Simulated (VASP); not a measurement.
All values below come from PBE GGA, VASP's PBE PAW potentials (set 64) (plane waves; VASP).

A VASP calculation is set up with these files.

### INCAR
```
! general
SYSTEM  = Co
PREC    = Accurate
ENCUT   = 400
LREAL   = .FALSE.   ! projection in real space or not
LASPH   = .TRUE.

! electronic loop
EDIFF   = 1E-6
NELM    = 100
ALGO    = Normal
LMAXMIX = 4   ! l cut-off of mixed one-centre charges

! smearing
ISMEAR  = 1
SIGMA   = 0.1

! functional
GGA     = PE

! spin
ISPIN   = 2   ! spin-polarised
MAGMOM  = 1.8 1.8

! ions
ISIF    = 2   ! forces and stress, cell fixed

! output
LWAVE   = .FALSE.
LCHARG  = .FALSE.
LORBIT  = 10
```

File KPOINTS:
```
Automatic mesh
0
Gamma
15 15 8
0 0 0
```

File POSCAR:
```
Co
2.4748680
  0.5099758856  -0.8601889070   0.0000000000
  0.5099758856   0.8601889070   0.0000000000
  0.0000000000   0.0000000000   1.6801352638
Co
2
Direct
  0.3333330000   0.6666670000   0.2500000000
  0.6771300000   0.3437960000   0.7500000000
```

POTCAR, in this order: Co (PBE.64 set). Program: vasp_std.

Output

OUTCAR:
```
 ion  position               nearest neighbor table
   1  0.333  0.667  0.250-   2 2.52   2 2.52   2 2.52   2 2.52   2 2.55   2 2.55
   2  0.677  0.344  0.750-   1 2.52   1 2.52   1 2.52   1 2.52   1 2.55   1 2.55
  LATTYP: Found a base centered orthorhombic cell.
 ALAT       =     2.5242460000
 B/A-ratio  =     1.6867246695
 C/A-ratio  =     1.6472693232
 Subroutine PRICEL returns:
 Original cell was already a primitive cell.
 Subroutine GETGRP returns: Found  4 space group operations
The static configuration has the point symmetry C_1 .
 The point group associated with its full space group is C_2h.
The dynamic configuration has the point symmetry C_1 .
The overall configuration has the point symmetry C_1 .
 Subroutine INISYM returns: Found  4 space group operations
 Subroutine IBZKPT returns following result:
 Found    565 irreducible k-points:

 Following reciprocal coordinates:
            Coordinates               Weight
  0.000000  0.000000  0.000000      1.000000
  0.066667  0.000000  0.000000      2.000000
  0.000000  0.066667  0.000000      2.000000
  0.133333 -0.000000  0.000000      2.000000
 -0.000000  0.133333  0.000000      2.000000
  0.200000  0.000000  0.000000      2.000000
  0.000000  0.200000  0.000000      2.000000
  0.266667 -0.000000  0.000000      2.000000
 -0.000000  0.266667  0.000000      2.000000
  0.333333  0.000000  0.000000      2.000000
  0.000000  0.333333  0.000000      2.000000
  0.400000  0.000000  0.000000      2.000000
  0.000000  0.400000  0.000000      2.000000
  0.466667  0.000000  0.000000      2.000000
  0.000000  0.466667  0.000000      2.000000
  0.066667  0.066667  0.000000      2.000000
  0.133333  0.066667  0.000000      2.000000
  0.066667  0.133333  0.000000      2.000000
  0.200000  0.066667  0.000000      2.000000
  0.066667  0.200000  0.000000      2.000000
...
```

OSZICAR:
```
       N       E                     dE             d eps       ncg     rms          rms(c)
DAV:   1     0.698037519132E+02    0.69804E+02   -0.70419E+03 34595   0.131E+03
DAV:   2    -0.143450496295E+02   -0.84149E+02   -0.77911E+02 33998   0.237E+02
DAV:   3    -0.161239722376E+02   -0.17789E+01   -0.17318E+01 40928   0.481E+01
DAV:   4    -0.161526390340E+02   -0.28667E-01   -0.28662E-01 48736   0.461E+00
DAV:   5    -0.161528306030E+02   -0.19157E-03   -0.19156E-03 41766   0.361E-01    0.145E+01
DAV:   6    -0.145209730647E+02    0.16319E+01   -0.14244E+01 36168   0.757E+01    0.734E+00
DAV:   7    -0.140763209662E+02    0.44465E+00   -0.19676E+00 37666   0.276E+01    0.382E+00
DAV:   8    -0.140592021560E+02    0.17119E-01   -0.20271E-02 46509   0.163E+00    0.175E+00
DAV:   9    -0.140439176708E+02    0.15284E-01   -0.61563E-03 47886   0.142E+00    0.505E-01
DAV:  10    -0.140437472832E+02    0.17039E-03   -0.16443E-03 45765   0.564E-01    0.405E-02
DAV:  11    -0.140437178714E+02    0.29412E-04   -0.39306E-05 39445   0.747E-02    0.297E-02
DAV:  12    -0.140437145308E+02    0.33406E-05   -0.40790E-06 40055   0.262E-02    0.138E-02
DAV:  13    -0.140437150452E+02   -0.51435E-06   -0.16888E-06 25991   0.198E-02
   1 F= -.14043715E+02 E0= -.14043924E+02  d E =0.627410E-03  mag=     3.3128
```

OUTCAR:
```
------------------------ aborting loop because EDIFF is reached ----------------------------------------
  FORCE on cell =-STRESS in cart. coord.  units (eV):
  Direction    XX          YY          ZZ          XY          YZ          ZX
  --------------------------------------------------------------------------------------
  Total       -0.8555703     -0.0657793     -1.6481930     -0.0547255      0.0000000      0.0000000
  in kB      -61.3468775     -4.7165672   -118.1802229     -3.9239741      0.0000000      0.0000000
  external PRESSURE =     -61.4145559 kB  Pullay stress =       0.0000000 kB
  volume of cell :       22.34
      direct lattice vectors                 reciprocal lattice vectors
     1.262123000 -2.128854000  0.000000000     0.396157902 -0.234868150  0.000000000
     1.262123000  2.128854000  0.000000000     0.396157902  0.234868150  0.000000000
     0.000000000  0.000000000  4.158113000     0.000000000  0.000000000  0.240493705
 POSITION                                       TOTAL-FORCE (eV/Angst)
 -----------------------------------------------------------------------------------
      1.26212      0.70962      1.03953         0.049763      0.055426     -0.000000
      1.28853     -0.70962      3.11858        -0.049763     -0.055426      0.000000
 -----------------------------------------------------------------------------------
    total drift:                                0.000019     -0.000027     -0.000000
  FREE ENERGIE OF THE ION-ELECTRON SYSTEM (eV)
  ---------------------------------------------------
  free  energy   TOTEN  =       -14.0437150452 eV

  energy  without entropy=      -14.0443424549  energy(sigma->0) =      -14.04392418

 total charge

# of ion       s       p       d       tot
------------------------------------------
    1        0.479   0.498   7.238   8.215
    2        0.479   0.498   7.238   8.215
--------------------------------------------------
tot          0.957   0.996  14.477  16.430

 magnetization (x)

# of ion       s       p       d       tot
------------------------------------------
    1       -0.013  -0.051   1.745   1.680
    2       -0.013  -0.051   1.745   1.680
--------------------------------------------------
tot         -0.027  -0.103   3.490   3.361
```
(Selected blocks of OUTCAR.)

### OUTCAR
```
 val. band max:        9.8636647720   @ k =   0.2000  -0.2667   0.0000

 cond. band min:       9.8650234794   @ k =  -0.2000   0.0667   0.1250


 Fermi energy:         9.8650220261

 spin component 1

 k-point     1 :       0.0000    0.0000    0.0000
  band No.  band energies     occupation
      1       1.1066      1.00000
      2       4.8072      1.00000
      3       7.1113      1.00000
      4       7.1808      1.00000
      5       7.4224      1.00000
      6       7.4595      1.00000
      7       7.6710      1.00000
      8       7.9571      1.00000
      9       8.0276      1.00000
     10       8.8810      1.00000
     11       8.9724      1.00000
     12       9.4557      1.00000
     13      15.4847      0.00000
     14      31.9134      0.00000
     15      34.0118      0.00000

 k-point     2 :       0.0667    0.0000    0.0000
  band No.  band energies     occupation
      1       1.2607      1.00000
      2       4.9042      1.00000
      3       7.0170      1.00000
      4       7.2691      1.00000
      5       7.4531      1.00000
      6       7.4793      1.00000
      7       7.7087      1.00000
      8       7.8713      1.00000
      9       7.9839      1.00000
     10       8.3038      1.00000
     11       8.9192      1.00000
     12      10.2895     -0.00000
     13      15.5126      0.00000
     14      30.4821      0.00000
     15      32.5362      0.00000

 k-point     3 :       0.0000    0.0667    0.0000
  band No.  band energies     occupation
      1       1.2606      1.00000
      2       4.9030      1.00000
      3       7.0233      1.00000
      4       7.2763      1.00000
      5       7.4398      1.00000
      6       7.4732      1.00000
      7       7.7160      1.00000
      8       7.8888      1.00000
      9       7.9581      1.00000
     10       8.2718      1.00000
     11       8.9861      1.00000
     12      10.2626     -0.00000
     13      15.5123      0.00000
...
```

The compound is Co in the hcp structure. The cell was not relaxed at this level, atoms are displaced from their ideal sites.
